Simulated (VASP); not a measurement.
Level of theory: LDA (Ceperley-Alder, Perdew-Zunger), VASP's LDA PAW potentials (set 64) (plane waves; VASP).

A VASP calculation is set up with these files.

POSCAR:
```
CuI
1
   -0.0000000000     2.9328301104     2.9328301104
    2.9328301104     0.0000000000     2.9328301104
    2.9328301104     2.9328301104    -0.0000000000
Cu I
1 1
Direct
  0.0000000000   0.0000000000   0.0000000000
  0.2500000000   0.2500000000   0.2500000000
```

### INCAR
```
! general
SYSTEM   =  CuI
PREC     =  Accurate
ENCUT    =  520   ! plane-wave cut-off (eV)
LREAL    =  .False.   ! projection in real space or not
LASPH    =  .True.   ! aspherical one-centre terms

! electronic loop
EDIFF    =  1E-6
NELM     =  100
ALGO     =  Normal
LMAXMIX  =  4   ! l cut-off of mixed one-centre charges

! smearing
ISMEAR   =  0   ! Gaussian
SIGMA    =  0.05   ! width (eV)

! ions
IBRION   =  2   ! conjugate gradients
NSW      =  60   ! most ionic steps
ISIF     =  3   ! ions, shape and volume
EDIFFG   =  -0.01   ! ionic stop

! output
LWAVE    =  .False.
LCHARG   =  .False.
```

### KPOINTS
```
Automatic mesh
0
Gamma
7 7 7
0 0 0
```

POTCAR, in this order: Cu I (LDA.64 set). Program: vasp_std.

Unless said otherwise, spin-orbit coupling is left out, though it shifts the bands of the heavy elements here.

### Question
Estimate the energy per atom (σ→0) and band gap (on the k-mesh).

### Answer

```yaml
energy per atom (σ→0): -3.498 eV/atom
band gap (on the k-mesh): 1.28 eV
```

OSZICAR:
```
...
   4 F= -.69955013E+01 E0= -.69955013E+01  d E =0.147092E-04
       N       E                     dE             d eps       ncg     rms          rms(c)
DAV:   1    -0.699575810360E+01   -0.25634E-03   -0.39658E-03   520   0.168E+00    0.122E-01
DAV:   2    -0.699561688863E+01    0.14121E-03   -0.25051E-03   525   0.173E+00    0.524E-02
DAV:   3    -0.699552261124E+01    0.94277E-04   -0.51540E-04   520   0.841E-01    0.210E-02
DAV:   4    -0.699551469990E+01    0.79113E-05   -0.27540E-05   570   0.447E-02    0.774E-03
DAV:   5    -0.699551409225E+01    0.60766E-06   -0.99463E-07   325   0.356E-02
   5 F= -.69955141E+01 E0= -.69955141E+01  d E =0.188433E-05
```

The compound is CuI in the zinc blende structure. This run relaxes it. Symmetry was kept, so distortions that lower it aren't found. The start is the result of an earlier pass.
